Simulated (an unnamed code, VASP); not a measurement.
# Cross-check of ZnSe between VASP and the unnamed code

One calculation is typed for both programs; each brings its own data sets and cutoff. How far apart do they land? The cell is generated by rule, not measured, and may not be a known phase. The cell comes out of the VASP series on this material, whose earlier steps may have relaxed, scaled or displaced it; both programs get it as it stands.

Program: the unnamed code. Level of theory: plane waves, with VASP 6.6.1 beside it; single point at LDA. Results are calculated unless marked as measured.

The structure was built from a prototype and need not be the compound's stable phase.

### 1. The starting structure

Symmetry: Imm2, No. 44, orthorhombic system. Conventional cell: a = 3.746 Å, b = 4.117 Å, c = 5.297 Å, α = 90.00°, β = 90.00°, γ = 90.00°. Nearest to Zn lie 4 Se at 2.36 to 2.39 Å. Nearest to Se lie 4 Zn at 2.36 to 2.39 Å. Farther neighbours and most contacts between anions are not listed.

As a file:

```
Zn Se
1.0
     3.74609    0.00000    0.00000
     0.00000    5.29735    0.00000
     0.00000    0.00000    4.11669
Zn Se
2 2
Direct
  0.00000 0.98974 0.00000
  0.50000 0.48974 0.50000
  0.50000 0.26026 0.00000
  0.00000 0.76026 0.50000
```

### 2. VASP: single point, LDA

With cell and atoms fixed, the geometry can't cause a difference; cores, projectors, grids and the points listed under the comparison can.

Lines of VASP's logs that name or quote its potential files are left out.

INCAR

```
SYSTEM = ZnSe
PREC = Accurate
ENCUT = 420
EDIFF = 1E-06
NELM = 100
ISMEAR = 0
SIGMA = 0.02
LREAL = .FALSE.
ALGO = Normal
GGA = CA
NBANDS = 23
LASPH = .TRUE.
LWAVE = .FALSE.
LCHARG = .FALSE.
KPAR = 4
```

POSCAR

```
ZnSe
1.0
    3.7460907110      0.0000000000      0.0000000000
    0.0000000000      5.2973471890      0.0000000000
    0.0000000000      0.0000000000      4.1166898610
Zn Se
2 2
Direct
    0.0000000000      0.9897366451      0.0000000000
    0.5000000000      0.4897366451      0.5000000000
    0.5000000000      0.2602633549      0.0000000000
    0.0000000000      0.7602633549      0.5000000000
```

KPOINTS

```
Automatic mesh
0
Gamma
7 5 7
0 0 0
```

KPOINTS_OPT

```
Line mode
6
Line-mode
Reciprocal
  0.00000000  -0.35000000   0.00000000
  0.00000000  -0.05000000   0.00000000

  0.32500000   0.00000000   0.32500000
  0.49500000   0.00000000   0.49500000

  0.00000000   0.49500000   0.49500000
  0.49500000   0.49500000   0.00000000
```

Potentials, in the order of the species: Zn and Se (LDA family, release 64).

The run is started by

```sh
$ mpirun -np 4 vasp_std
```

Numbers of over 12 decimals in the logs are rounded to 6 here.

The log of the run:

```text
[banner, memory and clock lines left out]
running    4 mpi-ranks, on    1 nodes
 distrk:  each k-point on    1 cores,    4 groups
 distr:  one band on    1 cores,    1 groups

 POSCAR found type information on POSCAR ZnSe
 POSCAR found :  2 types and       4 ions
 LDA part: xc-table for (Slater(with rela. corr.)+CA(PZ))
 , standard interpolation
 POSCAR, INCAR and KPOINTS ok, starting setup
 FFT: planning ... GRIDC
 FFT: planning ... GRID_SOFT
 FFT: planning ... GRID
 WAVECAR not read
 entering main loop
       N       E                     dE             d eps       ncg     rms          rms(c)
DAV:   1     0.210943892012E+03    0.21094E+03   -0.15472E+04  2208   0.161E+03
DAV:   2     0.230146787627E+01   -0.20864E+03   -0.20301E+03  2383   0.334E+02
DAV:   3    -0.149514562761E+02   -0.17253E+02   -0.17179E+02  2691   0.102E+02
DAV:   4    -0.152239230461E+02   -0.27247E+00   -0.27236E+00  2544   0.135E+01
DAV:   5    -0.152261627672E+02   -0.22397E-02   -0.22395E-02  2740   0.113E+00    0.831E+00
DAV:   6    -0.146045179476E+02    0.62164E+00   -0.15656E+00  2800   0.370E+01    0.614E+00
DAV:   7    -0.145733437723E+02    0.31174E-01   -0.10393E+00  2488   0.647E+00    0.222E+00
DAV:   8    -0.145642538647E+02    0.90899E-02   -0.22459E-02  2550   0.183E+00    0.695E-01
DAV:   9    -0.145624925779E+02    0.17613E-02   -0.80623E-03  3089   0.136E+00    0.117E-01
DAV:  10    -0.145624838967E+02    0.86812E-05   -0.38583E-04  2777   0.326E-01    0.657E-02
DAV:  11    -0.145624976276E+02   -0.13731E-04   -0.87417E-05  3132   0.948E-02    0.875E-03
DAV:  12    -0.145624966752E+02    0.95239E-06   -0.14752E-05  2849   0.799E-02    0.381E-03
DAV:  13    -0.145624967681E+02   -0.92898E-07   -0.15261E-06  1771   0.136E-02
   1 F= -.14562497E+02 E0= -.14562497E+02  d E =-.930588E-20
 Start KPOINTS_OPT (optional k-point list driver)
k-point batch [1-18\18]
       N       E                     dE             ncg
DAV:   1     0.433277985534E+04   -0.11244E+05      828
DAV:   2     0.632684486167E+03   -0.37001E+04      905
DAV:   3     0.330198523165E+03   -0.30249E+03      968
DAV:   4     0.325875612916E+03   -0.43229E+01      961
DAV:   5     0.325841251748E+03   -0.34361E-01     1010
DAV:   6     0.325840817701E+03   -0.43405E-03      968
DAV:   7     0.325840807810E+03   -0.98910E-05      931
DAV:   8     0.325840807501E+03   -0.30847E-06      688
```

Hardware: 4 MPI ranks of Intel Xeon 6975P-C (Granite Rapids), shared host.

OUTCAR, selected parts (step 2):

```text
ion  position               nearest neighbor table
   1  0.000  0.990  0.000-   3 2.36   3 2.36   4 2.39   4 2.39
   2  0.500  0.490  0.500-   4 2.36   4 2.36   3 2.39   3 2.39
   3  0.500  0.260  0.000-   1 2.36   1 2.36   2 2.39   2 2.39
   4  0.000  0.760  0.500-   2 2.36   2 2.36   1 2.39   1 2.39

  LATTYP: Found a simple orthorhombic cell.
 ALAT       =     3.7460907110
 B/A-ratio  =     1.0989295718
 C/A-ratio  =     1.4141000840

 Subroutine GETGRP returns: Found  4 space group operations
 (whereof  4 operations were pure point group operations)

The static configuration has the point symmetry C_2v.

 Found     48 irreducible k-points:

   k-points           NKPTS =     48   k-points in BZ     NKDIM =     48   number of bands    NBANDS=     23

   dimension x,y,z NGX =    28 NGY =   36 NGZ =   28
   dimension x,y,z NGXF=    56 NGYF=   72 NGZF=   56

   ENCUT  =  420.0 eV  30.87 Ry    5.56 a.u.   6.26  8.85  6.88*2*pi/ulx,y,z

   NELECT =      36.0000    total number of electrons

 k-points in reciprocal lattice and weights: Automatic mesh
   0.00000000  0.00000000  0.00000000       0.004
   0.14285714  0.00000000  0.00000000       0.008
   0.28571429  0.00000000  0.00000000       0.008
   0.42857143  0.00000000  0.00000000       0.008
   0.00000000  0.20000000  0.00000000       0.008
   0.14285714  0.20000000  0.00000000       0.016
   0.28571429  0.20000000  0.00000000       0.016
   0.42857143  0.20000000  0.00000000       0.016
   0.00000000  0.40000000  0.00000000       0.008
[...]
0.28571429  0.40000000  0.42857143       0.033
   0.42857143  0.40000000  0.42857143       0.033

 average (electrostatic) potential at core
       1 -37.4993       2 -37.4993       3 -61.3801       4 -61.3801

 E-fermi :   2.9073

 k-point     1 :       0.0000    0.0000    0.0000
  band No.  band energies     occupation
    ...
     14      -0.7839      2.00000
     15       0.3173      2.00000
     16       2.1701      2.00000
     17       2.5493      2.00000
     18       2.7871      2.00000
     19       3.9080      0.00000
     20       4.3388      0.00000
     21       6.0978      0.00000
     22       7.6938      0.00000
     23       8.3618      0.00000

 k-point     2 :       0.1429    0.0000    0.0000
  band No.  band energies     occupation
    ...
     14      -0.6031      2.00000
     15      -0.3252      2.00000
     16       1.5043      2.00000
     17       2.0878      2.00000
     18       2.2740      2.00000
     19       4.5248      0.00000
     20       4.7477      0.00000
     21       7.2977      0.00000
     22       7.8839      0.00000
     23       8.2901      0.00000

 k-point     3 :       0.2857    0.0000    0.0000
  band No.  band energies     occupation
    ...
     14      -0.9732      2.00000
     15      -0.1387      2.00000
     16      -0.1104      2.00000
     17       1.4179      2.00000
     18       1.8010      2.00000
     19       5.0259      0.00000
     20       5.5865      0.00000
     21       7.9693      0.00000
     22       8.4110      0.00000
     23       9.2874      0.00000

  Total        4.0626766      2.6785980     -0.0013975      0.0000000      0.0000000      0.0000000
  in kB       79.6779148     52.5331260     -0.0274078      0.0000000      0.0000000      0.0000000
  external PRESSURE =      44.0612110 kB  Pullay stress =       0.0000000 kB

  energy-cutoff  :      420.00
  volume of cell :       81.69
      direct lattice vectors                 reciprocal lattice vectors
     3.746090711  0.000000000  0.000000000     0.266944951  0.000000000  0.000000000
     0.000000000  5.297347189  0.000000000     0.000000000  0.188773732  0.000000000
     0.000000000  0.000000000  4.116689861     0.000000000  0.000000000  0.242913611

 POSITION                                       TOTAL-FORCE (eV/Angst)
 -----------------------------------------------------------------------------------
      0.00000      5.24298      0.00000        -0.000000     -0.002093      0.000000
      1.87305      2.59431      2.05834         0.000000     -0.002093      0.000000
      1.87305      1.37871      0.00000        -0.000000      0.002093     -0.000000
      0.00000      4.02738      2.05834        -0.000000      0.002093     -0.000000
 -----------------------------------------------------------------------------------
    total drift:                                0.000000     -0.001620     -0.000001

  FREE ENERGIE OF THE ION-ELECTRON SYSTEM (eV)
  ---------------------------------------------------
  free  energy   TOTEN  =       -14.5624967681 eV

  energy  without entropy=      -14.5624967681  energy(sigma->0) =      -14.56249677

[... 3 further parts left out ...]
```

The run ends at a pressure of 4.41 GPa, with forces up to 0.0021 eV/Å.

### 3. The unnamed code: single point, LDA

The unnamed code runs on its default PAW (the set named soft_2) files.

The same cell, functional (in two slightly different forms), mesh and smearing now go to the unnamed code, which takes its cutoff from its data sets.

input.yaml

```yaml
crystal:
  lattice:
    - [3.746090711, 0.0, 0.0]
    - [0.0, 5.297347189, 0.0]
    - [0.0, 0.0, 4.116689861]
  atoms:
    - { symbol: Zn, position: [0.0, 0.9897366451, 0.0] }
    - { symbol: Zn, position: [0.5, 0.4897366451, 0.5] }
    - { symbol: Se, position: [0.5, 0.2602633549, 0.0] }
    - { symbol: Se, position: [0.0, 0.7602633549, 0.5] }
hamiltonian:
  xc: lda
  pseudopotentials: { kind: paw }
kpoints:
  mp_grid: { grid: [7, 5, 7] }
scf:
  occupations: { method: gaussian, width: 0.02 }
  n_extra_bands: 5
output:
  forces: true
  stress: true
  eigenvalues: true
  write_density: true
  write_potential: true
  elf: true
  volumetric_format: npy
```

The run is started by

```sh
$ dft run input.yaml --threads 8 --pin off --max-ram 18432MiB --backend cpu --events-out ev --progress --plain --runs-dir out
```

The log of the run:

```text
scf.n_extra_bands = 5 over 28 filled bands (N_el = 56.0): the run solves 33 bands
Engine: dft, aarch64-unknown-linux-gnu
Pseudopotentials: kind: paw
Pseudopotential: Zn, paw, valence charge 12, recommended cutoff 420 eV (normal), Zn.paw
Pseudopotential: Se, paw, valence charge 16, recommended cutoff 420 eV (normal), Se.paw
Functional definition: SPW92
  exchange = slater_x
  correlation = pw_c
Crystal: 4 atoms, lattice volume = 81.693 Å³
Basis set: ecut = 420 eV, 1593 PW (Γ)
Bands: 33, of which v1, the nominal top of the filled ones, is band 28 counted from 1 (27 counted from 0)
Symmetry: 8 space group operations
Space group: Imm2 (ITA 44), of the structure as read, at distance tolerance 4.3e-5 Å
k-points: 48 of 245 (time reversal used)
Non-local potential: Zn, projectors of the file, l = 0: 2, l = 1: 2, l = 2: 3, l = 3: 1
Non-local potential: Se, projectors of the file, l = 0: 2, l = 1: 2, l = 2: 3, l = 3: 1
PAW form: soft (Blöchl's): semilocal exchange-correlation on the pseudo side does not see the compensation charge
PAW frozen core: Zn, regenerated for the run's functional, and the local potential with it (the file was generated under x = pbe(κ = 0.804, μ = 0.219515), c = pbe(β = 0.066725))
PAW frozen core: Se, regenerated for the run's functional, and the local potential with it (the file was generated under x = pbe(κ = 0.804, μ = 0.219515), c = pbe(β = 0.066725))
PAW one-centre angular grid: Zn, 590 points (default); XC on 64 Gauss nodes
PAW one-centre angular grid: Se, 590 points (default); XC on 64 Gauss nodes
Initial density: superposition of atomic densities (neutral atoms: chi_scale 0, normalization atom), corrected by the library's trained network
Initial wavefunctions: pseudopotential atomic-orbital guess
Functional: x = slater, c = lda
SCF iter   1: F=—  HF=-17261.535936 eV  |F-HF|=—  |Δ(HF+E_count)|=         —  Δρ=5.24e-3  dr2=1.13e-2  ethr=1.77e-3  ⟨swp⟩=6.2  Hψ=6883  notcnv=0
preconditioner: auto → Resta (q_TF=auto, 2.562 Å⁻¹)  ε∞=5.9  [insulator: Δε(μ)=1.056 eV  Ē_g=11.171 eV  σ=0.020 eV  W_gap=1.00  n_scr=28 (ndim 8)  ℏωp=24.6 eV  f_vac=0.080  D(μ)=0.00/eV (n_scr^D=0)  ε∞_Penn≈5.9]
SCF iter   2: F=—  HF=-17261.532665 eV  |F-HF|=—  |Δ(HF+E_count)|=   3.27e-3  Δρ=2.41e-3  dr2=3.56e-3  ethr=2.01e-5  ⟨swp⟩=2.0  Hψ=2928  notcnv=0  defer=48
SCF iter   3: F=—  HF=-17261.532090 eV  |F-HF|=—  |Δ(HF+E_count)|=   5.75e-4  Δρ=1.68e-3  dr2=1.08e-3  ethr=6.36e-6  ⟨swp⟩=2.0  Hψ=2496  notcnv=0  defer=48
SCF iter   4: F=—  HF=-17261.531724 eV  |F-HF|=—  |Δ(HF+E_count)|=   3.67e-4  Δρ=2.71e-4  dr2=5.59e-5  ethr=1.94e-6  ⟨swp⟩=2.0  Hψ=2115  notcnv=0  defer=48
SCF iter   5: F=—  HF=-17261.531723 eV  |F-HF|=—  |Δ(HF+E_count)|=   9.06e-7  Δρ=8.53e-5  dr2=6.64e-6  ethr=9.97e-8  ⟨swp⟩=2.3  Hψ=2460  notcnv=0  defer=48
SCF iter   6: F=—  HF=-17261.531725 eV  |F-HF|=—  |Δ(HF+E_count)|=   2.11e-6  Δρ=1.79e-5  dr2=3.87e-7  ethr=1.19e-8  ⟨swp⟩=3.0  Hψ=2795  notcnv=0  defer=48
SCF iter   7: F=-17261.531725 eV  HF=-17261.531725 eV  |F-HF|=8.87e-8  |Δ(HF+E_count)|=   2.59e-8  Δρ=6.91e-6  dr2=4.39e-8  ethr=1.79e-10  ⟨swp⟩=13.3  Hψ=14530  notcnv=0
SCF 1 converged in 7 iterations: F = -17261.531725 eV  dr2 = 4.39e-8
  greatest PAW one-centre occupation: 1.000 electrons in one spin orbital (limit 2), on the Se atom at site 3 (counted from 0), in its partial waves of l = 2
SCF converged after 7 iterations
Free energy (F): -17261.531725 eV
Harris-Foulkes:  -17261.531725 eV  (|F-HF|=8.87e-8)
Internal energy: -17261.531725 eV  (E = F + TS)
E sigma→0 (E₀):  -17261.531725 eV
Fermi energy:    8.832734 eV
--- Per-component energies (eV) ---
  E_band       = -718.216591
  E_kinetic    = 507.084583
  E_local      = -8461.849332  (includes V_loc(G=0)·N_el)
  E_nonlocal   = 53.925357
  E_hartree    = 3928.059766
  E_xc         = -481.285228
  E_vxc        = -307.936964  (∫ρ·V_xc dr)
  E_paw        = -7164.607787  (= ΣΔE_a)
  E_vpaw       = -365.574673  (= ΣTr[D̂ρ^β])
  E_aug_tail   = -0.002018  (compensation charges beyond the density's cutoff)
  E_ewald      = -5650.406073
  E_core_change = 7.549007  (= ΣΔE_core)
  E_smearing   = -0.000000  (= −TS)
  E_closure    = 0.000000  (closes the sum)
  Σ components = -17261.531725   (vs F -17261.531725, Δ=0.00e0)
--- Forces (eV/Å), atoms counted from 1 ---
  atom   1  Zn     0.00000000     0.00705248    -0.00000000
  atom   2  Zn     0.00000000     0.00705248    -0.00000000
  atom   3  Se    -0.00000000    -0.00705200     0.00000000
  atom   4  Se    -0.00000000    -0.00705200     0.00000000
  max |Σ_I F_I| component: 9.59e-7 eV/Å
--- Stress (GPa, compression-positive) ---
        7.684327      -0.000000       0.000000
        0.000000       4.998100       0.000000
        0.000000       0.000000      -0.253335
  P = ⅓ Tr σ = 4.1430 GPa (41.430 kbar)
--- Band table (eV; the first three rows and the last of 48) ---
  k-point 0: bands = [... 24 lower, 5.8266, 7.6788, 8.0547, 8.2902, 9.3752, 9.8552, 11.6103, 13.2167, ... 1 higher]
  k-point 1: bands = [... 24 lower, 5.9659, 6.5135, 7.6311, 8.2048, 10.5317, 10.7610, 11.7742, 13.3782, ... 1 higher]
  k-point 2: bands = [... 24 lower, 5.0346, 6.3511, 6.6051, 7.9305, 11.9446, 11.9694, 12.9566, 13.8908, ... 1 higher]
  k-point 47: bands = [... 24 lower, 4.4250, 4.6818, 5.3560, 5.5321, 12.5374, 13.1306, 13.6531, 14.1992, ... 1 higher]
```

Wall time 4.6 s (8 threads of Arm Neoverse N1, shared host); peak memory 0.46 GiB; 32 s of CPU time.

The run ends at a pressure of 4.14 GPa, with forces up to 0.0071 eV/Å.

### 4. Comparison

Known differences besides the PAW data sets themselves: the two LDA forms differ slightly; the data sets hold 56 valence electrons in the unnamed code (default PAW (the set named soft_2) files) and 36 in VASP; the unnamed code makes its cores anew for this functional, VASP keeps those of its LDA data sets. Total energies have different zeros and are not compared.

Compared:

```
              quantity  unnamed  VASP  difference
        pressure (GPa)    4.14   4.41       -0.26
gap on the k mesh (eV)   1.085  1.121      -0.036
```

At this near-relaxed geometry the largest component of a force difference is 9 meV/Å. The unnamed code's pressure holds a Pulay correction of 0.06 GPa; VASP's holds none.

### 5. Outcome

| Item | Value |
| --- | --- |
| difference in gap on the k mesh (single point, LDA) | -0.036 eV |

In words: The difference in gap on the k mesh is -0.036 eV (single point, LDA), within the 0.08 eV picked in this series as the mark of a large difference. How closely two codes agree says nothing of how well the functional describes the real material.

[Lines on the potential files, build, host, timing and source positions are cut from VASP's logs without a mark.]

[Logs are printed without paths, hosts, clocks, repeated set-up lines and the standing remarks that a program may print on its own settings, such as how far it seeks lower states.]

[Hosts, paths, dates, database ids (printed as entryN), source tags and the programs' standing remarks are cut or masked in the printed files.]
